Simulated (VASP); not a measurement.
Calculation: r2SCAN meta-GGA, VASP's PBE PAW potentials (set 64) (plane waves; VASP).

Input for VASP

POSCAR:
```
Ge
1.0
  0.0000000000   2.6196810239   2.6196810239
  2.6196810239   0.0000000000   2.6196810239
  2.6196810239   2.6196810239   0.0000000000
Ge
2
direct
  0.0000000000   0.0000000000   0.0000000000
  0.2500000000   0.2500000000   0.2500000000
```

KPOINTS:
```
Regular mesh
0
G
 8 8 8
0 0 0
```

### INCAR
```
SYSTEM = Ge
PREC = Accurate; ENCUT = 480; LREAL = F
LASPH = T
EDIFF = 1E-7; NELM = 100; ALGO = Normal
LMAXMIX = 4; LMIXTAU = T
ISMEAR = 0; SIGMA = 0.05
METAGGA = R2SCAN
IBRION = 2; NSW = 40; ISIF = 3
EDIFFG = -0.01; PSTRESS = 300
LWAVE = F; LCHARG = F
```

POTCAR, in this order: Ge_d (PBE.64 set). Program: vasp_std.

The run wrote:

**OUTCAR**
```
 ion  position               nearest neighbor table
   1  0.000  0.000  0.000-   2 2.27   2 2.27   2 2.27   2 2.27
   2  0.250  0.250  0.250-   1 2.27   1 2.27   1 2.27   1 2.27
  LATTYP: Found a face centered cubic cell.
 ALAT       =     5.2393620478
 Subroutine PRICEL returns:
 Original cell was already a primitive cell.
 Subroutine GETGRP returns: Found 48 space group operations
The static configuration has the point symmetry T_d .
 The point group associated with its full space group is O_h .
The dynamic configuration has the point symmetry T_d .
 Subroutine INISYM returns: Found 48 space group operations
 Subroutine IBZKPT returns following result:
 Found     29 irreducible k-points:

 Following reciprocal coordinates:
            Coordinates               Weight
  0.000000  0.000000  0.000000      1.000000
  0.125000  0.000000  0.000000      8.000000
  0.250000  0.000000  0.000000      8.000000
  0.375000  0.000000  0.000000      8.000000
  0.500000  0.000000  0.000000      4.000000
  0.125000  0.125000  0.000000      6.000000
  0.250000  0.125000  0.000000     24.000000
  0.375000  0.125000  0.000000     24.000000
...
```

**OSZICAR**
```
       N       E                     dE             d eps       ncg     rms          rms(c)
DAV:   1     0.137740632443E+03    0.13774E+03   -0.14914E+04  1060   0.444E+03
DAV:   2    -0.110844201024E+02   -0.14883E+03   -0.14603E+03  1044   0.521E+02
DAV:   3    -0.291422482393E+02   -0.18058E+02   -0.17878E+02  1132   0.142E+02
DAV:   4    -0.296438992333E+02   -0.50165E+00   -0.50079E+00  1202   0.275E+01
DAV:   5    -0.296517127647E+02   -0.78135E-02   -0.78129E-02  1178   0.346E+00    0.453E+00
DAV:   6    -0.269906304503E+02    0.26611E+01   -0.29238E-01  1312   0.103E+01    0.261E+00
DAV:   7    -0.276148118140E+02   -0.62418E+00   -0.58249E-01  1354   0.118E+01    0.426E-01
DAV:   8    -0.270011855185E+02    0.61363E+00   -0.11433E-01  1310   0.607E+00    0.193E-01
DAV:   9    -0.269258451620E+02    0.75340E-01   -0.87030E-02  1052   0.293E+00    0.749E-02
DAV:  10    -0.269924875200E+02   -0.66642E-01   -0.50686E-02  1044   0.208E+00    0.470E-02
DAV:  11    -0.269992297275E+02   -0.67422E-02   -0.47089E-03  1068   0.597E-01    0.529E-02
DAV:  12    -0.269998584215E+02   -0.62869E-03   -0.36554E-04  1214   0.276E-01    0.400E-02
DAV:  13    -0.270003102769E+02   -0.45186E-03   -0.11993E-04  1216   0.169E-01    0.206E-02
DAV:  14    -0.270002223456E+02    0.87931E-04   -0.38070E-04  1328   0.325E-01    0.935E-03
DAV:  15    -0.270003408878E+02   -0.11854E-03   -0.51727E-05  1046   0.811E-02    0.510E-03
DAV:  16    -0.270003391373E+02    0.17505E-05   -0.65461E-07  1204   0.968E-03    0.285E-03
DAV:  17    -0.270003434004E+02   -0.42630E-05   -0.54031E-07   818   0.918E-03    0.204E-03
DAV:  18    -0.270003420866E+02    0.13138E-05   -0.17028E-07   830   0.511E-03    0.140E-03
DAV:  19    -0.270003422596E+02   -0.17304E-06   -0.27092E-08   560   0.187E-03    0.137E-04
DAV:  20    -0.270003420563E+02    0.20331E-06   -0.60513E-09   522   0.138E-03    0.661E-05
DAV:  21    -0.270003421643E+02   -0.10799E-06   -0.14182E-09   522   0.496E-04    0.411E-05
DAV:  22    -0.270003421080E+02    0.56353E-07   -0.45760E-10   522   0.261E-04
   1 F= -.20267694E+02 E0= -.20267694E+02  d E =-.202677E+02
       N       E                     dE             d eps       ncg     rms          rms(c)
DAV:   1    -0.269771551786E+02    0.23187E-01   -0.71774E-02  1372   0.618E+00    0.443E-01
DAV:   2    -0.269731573301E+02    0.39978E-02   -0.50185E-03  1350   0.168E+00    0.222E-01
DAV:   3    -0.269717969062E+02    0.13604E-02   -0.20121E-03  1386   0.943E-01    0.552E-02
DAV:   4    -0.269717428225E+02    0.54084E-04   -0.17573E-04  1326   0.250E-01    0.231E-02
DAV:   5    -0.269717138473E+02    0.28975E-04   -0.59918E-05  1158   0.121E-01    0.608E-03
DAV:   6    -0.269717563927E+02   -0.42545E-04   -0.37990E-05  1056   0.899E-02    0.445E-03
DAV:   7    -0.269717606097E+02   -0.42171E-05   -0.10278E-05  1044   0.354E-02    0.120E-03
DAV:   8    -0.269717665129E+02   -0.59032E-05   -0.57016E-07   816   0.792E-03    0.182E-04
DAV:   9    -0.269717658402E+02    0.67272E-06   -0.14226E-08   582   0.167E-03    0.748E-05
DAV:  10    -0.269717665442E+02   -0.70398E-06   -0.86653E-09   522   0.135E-03    0.270E-05
DAV:  11    -0.269717664472E+02    0.96977E-07   -0.13771E-09   522   0.696E-04
   2 F= -.20267562E+02 E0= -.20267562E+02  d E =0.131661E-03
       N       E                     dE             d eps       ncg     rms          rms(c)
DAV:   1    -0.269931708919E+02   -0.21404E-01   -0.31817E-02  1370   0.416E+00    0.293E-01
DAV:   2    -0.269914183846E+02    0.17525E-02   -0.21928E-03  1350   0.110E+00    0.147E-01
DAV:   3    -0.269908120925E+02    0.60629E-03   -0.89961E-04  1384   0.628E-01    0.361E-02
DAV:   4    -0.269907655257E+02    0.46567E-04   -0.77514E-05  1326   0.167E-01    0.154E-02
DAV:   5    -0.269907798505E+02   -0.14325E-04   -0.25948E-05  1166   0.800E-02    0.401E-03
DAV:   6    -0.269907764816E+02    0.33689E-05   -0.16625E-05  1056   0.599E-02    0.303E-03
DAV:   7    -0.269907925675E+02   -0.16086E-04   -0.47397E-06  1044   0.241E-02    0.803E-04
DAV:   8    -0.269907913591E+02    0.12084E-05   -0.25690E-07   816   0.540E-03    0.943E-05
DAV:   9    -0.269907918057E+02   -0.44662E-06   -0.69925E-09   546   0.126E-03    0.531E-05
DAV:  10    -0.269907913473E+02    0.45844E-06   -0.46046E-09   522   0.985E-04    0.247E-05
DAV:  11    -0.269907914079E+02   -0.60581E-07   -0.78904E-10   522   0.539E-04
   3 F= -.20267737E+02 E0= -.20267737E+02  d E =-.429854E-04
```

### OUTCAR
```
------------------------ aborting loop because EDIFF is reached ----------------------------------------
  FORCE on cell =-STRESS in cart. coord.  units (eV):
  Direction    XX          YY          ZZ          XY          YZ          ZX
  --------------------------------------------------------------------------------------
  Total        6.7263780      6.7263780      6.7263780      0.0000000      0.0000000     -0.0000000
  in kB      300.1483081    300.1483081    300.1483081      0.0000000      0.0000000     -0.0000000
  external PRESSURE =       0.1483081 kB  Pullay stress =     300.0000000 kB
  volume of cell :       35.91
      direct lattice vectors                 reciprocal lattice vectors
     0.000000000  2.618436128  2.618436128    -0.190953674  0.190953674  0.190953674
     2.618436128  0.000000000  2.618436128     0.190953674 -0.190953674  0.190953674
     2.618436128  2.618436128  0.000000000     0.190953674  0.190953674 -0.190953674
 POSITION                                       TOTAL-FORCE (eV/Angst)
 -----------------------------------------------------------------------------------
      0.00000      0.00000      0.00000        -0.000000     -0.000000     -0.000000
      1.30922      1.30922      1.30922         0.000000      0.000000      0.000000
 -----------------------------------------------------------------------------------
    total drift:                                0.000000      0.000000      0.000000
  FREE ENERGIE OF THE ION-ELECTRON SYSTEM (eV)
  ---------------------------------------------------
  free  energy   TOTEN  =       -26.9907914079 eV

  energy  without entropy=      -26.9907914078  energy(sigma->0) =      -26.99079141
  enthalpy is  TOTEN    =       -20.2677370682 eV   P V=        6.7230543397

 reached required accuracy - stopping structural energy minimisation
```
(Selected blocks of OUTCAR.)

File CONTCAR:
```
Ge
   1.00000000000000
     0.0000000000000000    2.6184361277624624    2.6184361277624624
     2.6184361277624624    0.0000000000000000    2.6184361277624624
     2.6184361277624624    2.6184361277624624    0.0000000000000000
  Ge
     2
Direct
     0.0000000000000000    0.0000000000000000    0.0000000000000000
     0.2500000000000000    0.2500000000000000    0.2500000000000000
```

The compound is Ge in the diamond structure. This run relaxes it under an external pressure of 30 GPa, where real germanium has already transformed to denser metallic phases, so the compressed diamond cell is hypothetical. Symmetry was kept, so distortions that lower it aren't found.
